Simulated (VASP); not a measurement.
# InBi2B (P-4m2) in VASP: single point with LDA

Aim: the single point of InBi2B with LDA.

Everything below comes from runs of VASP 6.6.1. Logs are shortened: lines on timing, memory, paths and dates and some standing lists are left out, and cuts for length are marked.

## (1) The cell of the first run

Symmetry: P-4m2, No. 115, tetragonal system. The conventional cell has a = 4.259 Å, b = 4.259 Å, c = 6.417 Å, α = 90.00°, β = 90.00°, γ = 90.00°. Within 3.3 Å of B (site symmetry -4m2) lie 4 Bi at 2.49 Å. Within 3.3 Å of Bi (site symmetry 2mm) lie 2 B at 2.49 Å and 2 In at 2.87 Å. Within 3.8 Å of In (site symmetry -4m2) lie 4 Bi at 2.87 Å.

## (2) Single point, LDA

Input file INCAR:

```
  PREC = Accurate
  ENCUT = 500
  EDIFF = 1E-6
  ISMEAR = -1
  SIGMA = 0.02
  LREAL = F
  LASPH = T
  NELM = 120
  ALGO = Normal
  ISIF = 2
  LWAVE = F
  LCHARG = F
  NBANDS = 31
  GGA_COMPAT = F
```

Input file KPOINTS:

```
regular mesh
0
Gamma
  6 6 4
```

Input file POSCAR:

```
InBi2B
1.0
    4.2590996118      0.0000000000      0.0000000000
    0.0000000000      4.2590996118      0.0000000000
    0.0000000000      0.0000000000      6.4173857960
B Bi In
1 2 1
Direct
    0.0000000000      0.0000000000      0.0000000000
    0.0000000000      0.5000000000      0.2012670218
    0.5000000000      0.0000000000      0.7987329782
    0.5000000000      0.5000000000      0.5000000000
```

Potentials or basis: VASP PAW LDA potentials, release 64 (B, Bi_d, In_d).

The run is started by

```
$ cat potpaw_LDA.64/B/POTCAR potpaw_LDA.64/Bi_d/POTCAR potpaw_LDA.64/In_d/POTCAR > POTCAR
$ mpirun -np 1 vasp_std > vasp.out
```

OUTCAR:

```text
PREC = Accurate
   ENCUT = 500
   EDIFF = 1E-6
   ISMEAR = -1
   LREAL = F
   LASPH = T
   NELM = 120
   ISIF = 2

 ion  position               nearest neighbor table
   1  0.000  0.000  0.000-   2 2.49   3 2.49   2 2.49   3 2.49
   2  0.000  0.500  0.201-   1 2.49   1 2.49   4 2.87   4 2.87
   3  0.500  0.000  0.799-   1 2.49   1 2.49   4 2.87   4 2.87
   4  0.500  0.500  0.500-   2 2.87   3 2.87   3 2.87   2 2.87

  LATTYP: Found a simple tetragonal cell.
 ALAT       =     4.2590996118
 C/A-ratio  =     1.5067470548

  Lattice vectors:

 A1 = (   4.2590996118,   0.0000000000,   0.0000000000)
 A2 = (   0.0000000000,   4.2590996118,   0.0000000000)
 A3 = (   0.0000000000,   0.0000000000,   6.4173857960)

Analysis of symmetry for initial positions (statically):
=====================================================================
 Subroutine PRICEL returns:
 Original cell was already a primitive cell.

 Routine SETGRP: Setting up the symmetry group for a
 simple tetragonal supercell.

 Subroutine GETGRP returns: Found  8 space group operations
 (whereof  8 operations were pure point group operations)
 out of a pool of 16 trial point group operations.

The static configuration has the point symmetry D_2d.

Analysis of symmetry for dynamics (positions and initial velocities):
=====================================================================
 Subroutine PRICEL returns:
 Original cell was already a primitive cell.

 Routine SETGRP: Setting up the symmetry group for a
 simple tetragonal supercell.

 Subroutine GETGRP returns: Found  8 space group operations
 (whereof  8 operations were pure point group operations)
 out of a pool of 16 trial point group operations.

The dynamic configuration has the point symmetry D_2d.

 Subroutine INISYM returns: Found  8 space group operations
 (whereof  8 operations are pure point group operations),
 and found     1 'primitive' translations

----------------------------------------------------------------------------------------

                                     Primitive cell

  volume of cell :     116.4109

  direct lattice vectors                    reciprocal lattice vectors
     4.259099612  0.000000000  0.000000000     0.234791409  0.000000000  0.000000000
     0.000000000  4.259099612  0.000000000     0.000000000  0.234791409  0.000000000
     0.000000000  0.000000000  6.417385796     0.000000000  0.000000000  0.155826692

  length of vectors
     4.259099612  4.259099612  6.417385796     0.234791409  0.234791409  0.155826692
[... 85 lines left out ...]
   EDIFF  = 0.1E-05   stopping-criterion for ELM
   LREAL  =      F    real-space projection
   EDIFFG = 0.1E-04   stopping-criterion for IOM
   NSW    =      0    number of steps for IOM
   IBRION =     -1    ionic relax: 0-MD 1-quasi-New 2-CG
   NFREE  =      0    steps in history (QN), initial steepest desc. (CG)
   ISIF   =      2    stress and relaxation
   ISYM   =      2    0-nonsym 1-usesym 2-fastsym
   POTIM  = 0.5000    time-step for ionic-motion
   TEBEG  =    0.0;   TEEND  =   0.0 temperature during run
   PSTRESS=    0.0 pullay stress
   NELECT =      46.0000    total number of electrons
   NUPDOWN=      -1.0000    fix difference up-down
   EMIN   =  10.00;   EMAX   =-10.00  energy-range for DOS
   EFERMI =   0.00;   METHOD = LEGACY
   ISMEAR =    -1;   SIGMA  =   0.02  broadening in eV -4-tet -1-fermi 0-gaus
   EFERMI_NEDOS =   21; number of points for ismear=-14 and -15
   IALGO  =     38    algorithm
   IMIX   =      4    mixing-type and parameters
     AMIX     =   0.40;   BMIX     =  1.00
     AMIX_MAG =   1.60;   BMIX_MAG =  1.00
  volume/ion in A,a.u.               =      29.10       196.39
  Fermi-wavevector in a.u.,A,eV,Ry     =   1.201331  2.270187 19.635892  1.443197
  Thomas-Fermi vector in A             =   2.337143
   LORBIT       =      0    0 simple, 1 ext, 2 COOP (PROOUT), +10 PAW based schemes
   GGA     = CA    functional components
   LHFCALC =     F    Hartree Fock is set to
   AEXX    =    0.0000 exact exchange contribution
   IVDW    =     0    specifies the selected vdW correction
   LEPSILON=     F    determine dielectric tensor
   LRPA    =     F    only Hartree local field effects (RPA)
 non-spin polarized calculation
  energy-cutoff  :      500.00
  volume of cell :      116.41
 maximum number of plane-waves:      2996
 NGX is ok and might be reduce to    32
   NGX = 15   NGY = 15   NGZ = 23

 number of electron      46.0000021 magnetization

 Free energy of the ion-electron system (eV)
  ---------------------------------------------------
  ext. energy  EPLUGINS =         0.00000000
  ---------------------------------------------------
  free energy    TOTEN  =       -17.30169819 eV

  energy without entropy =      -17.29902662  energy(sigma->0) =      -17.30036240

 E-fermi :   5.4120     XC(G=0):  -9.4979

 val. band max:        5.3927339486   @ k =   0.1667   0.0000   0.2500
 cond. band min:       5.4645163324   @ k =   0.3333   0.0000   0.0000
 fundamental gap:      0.0717823838
 Fermi energy:         5.4119684999

 k-point     1 :       0.0000    0.0000    0.0000
  band No.  band energies     occupation
      1     -17.3194      2.00000
      2     -17.3194      2.00000
      3     -17.3144      2.00000
      4     -17.2928      2.00000
      5     -17.2873      2.00000
      6     -17.2796      2.00000
[... 805 lines left out ...]
     30      10.6027      0.00000
     31      11.6863      0.00000

 [... further k-points ...]

------------------------ aborting loop because EDIFF is reached ----------------------------------------

  FORCE on cell =-STRESS in cart. coord.  units (eV):
  Direction    XX          YY          ZZ          XY          YZ          ZX
  --------------------------------------------------------------------------------------
  -------------------------------------------------------------------------------------
  Total       -1.7782664     -1.7782664     -1.4373642      0.0000000      0.0000000      0.0000000
  in kB      -24.4744903    -24.4744903    -19.7826135      0.0000000      0.0000000      0.0000000
  external PRESSURE =     -22.9105314 kB  Pullay stress =       0.0000000 kB

 VOLUME and BASIS-vectors are now :
 -----------------------------------------------------------------------------
  energy-cutoff  :      500.00
  volume of cell :      116.41
      direct lattice vectors                 reciprocal lattice vectors
     4.259099612  0.000000000  0.000000000     0.234791409  0.000000000  0.000000000
     0.000000000  4.259099612  0.000000000     0.000000000  0.234791409  0.000000000
     0.000000000  0.000000000  6.417385796     0.000000000  0.000000000  0.155826692

 POSITION                                       TOTAL-FORCE (eV/Angst)
 -----------------------------------------------------------------------------------
      0.00000      0.00000      0.00000        -0.000000     -0.000000      0.000000
      0.00000      2.12955      1.29161         0.000000     -0.000000     -0.149622
      2.12955      0.00000      5.12578         0.000000     -0.000000      0.149622
      2.12955      2.12955      3.20869         0.000000      0.000000      0.000000
 -----------------------------------------------------------------------------------
    total drift:                                0.000000      0.000000     -0.000000

  FREE ENERGIE OF THE ION-ELECTRON SYSTEM (eV)
  ---------------------------------------------------
  free  energy   TOTEN  =       -17.3016981882 eV

  energy  without entropy=      -17.2990266154  energy(sigma->0) =      -17.30036240
```

OSZICAR:

```text
N       E                     dE             d eps       ncg     rms          rms(c)
DAV:   1     0.475896708190E+03    0.47590E+03   -0.22962E+04  1860   0.174E+03
DAV:   2     0.330112806632E+02   -0.44289E+03   -0.43139E+03  1867   0.476E+02
DAV:   3    -0.156257679678E+02   -0.48637E+02   -0.47837E+02  2226   0.176E+02
DAV:   4    -0.177728468353E+02   -0.21471E+01   -0.21410E+01  2193   0.402E+01
DAV:   5    -0.178908009575E+02   -0.11795E+00   -0.11794E+00  2859   0.855E+00    0.465E+00
DAV:   6    -0.173695775211E+02    0.52122E+00   -0.21950E+00  2445   0.798E+00    0.242E+00
DAV:   7    -0.173218045081E+02    0.47773E-01   -0.28407E-01  2092   0.235E+00    0.121E+00
DAV:   8    -0.173035340254E+02    0.18270E-01   -0.69778E-02  2545   0.131E+00    0.302E-01
DAV:   9    -0.173015849089E+02    0.19491E-02   -0.77306E-03  2433   0.497E-01    0.101E-01
DAV:  10    -0.173017066530E+02   -0.12174E-03   -0.13458E-03  2284   0.182E-01    0.482E-02
DAV:  11    -0.173016977325E+02    0.89205E-05   -0.11148E-04  2628   0.711E-02    0.215E-02
DAV:  12    -0.173016983888E+02   -0.65633E-06   -0.14024E-05  2075   0.235E-02    0.645E-03
DAV:  13    -0.173016981882E+02    0.20054E-06   -0.24106E-06  1854   0.109E-02
   1 F= -.17301698E+02 E0= -.17300362E+02  d E =-.267157E-02
```

Run time: 58 s. Hardware: 1 thread of AMD EPYC 7R13 (Zen 3), shared host; peak memory 0.21 GiB.

Results:

* Free energy: -17.3017 eV
* Pressure: -2.3 GPa
* Largest force: 0.150 eV/Å
* Band gap on the k mesh: zero (bands 23 and 24 overlap by 0.67 eV)

Forces on the atoms (eV/Å):
```
B    0.000  0.000  0.000
Bi   0.000  0.000 -0.150
Bi   0.000  0.000  0.150
In   0.000  0.000  0.000
```

Caveat: spin-orbit coupling is left out, which moves the levels of the heavy elements.

The gap in the log of VASP goes by the Fermi energy; the results here count the filled bands.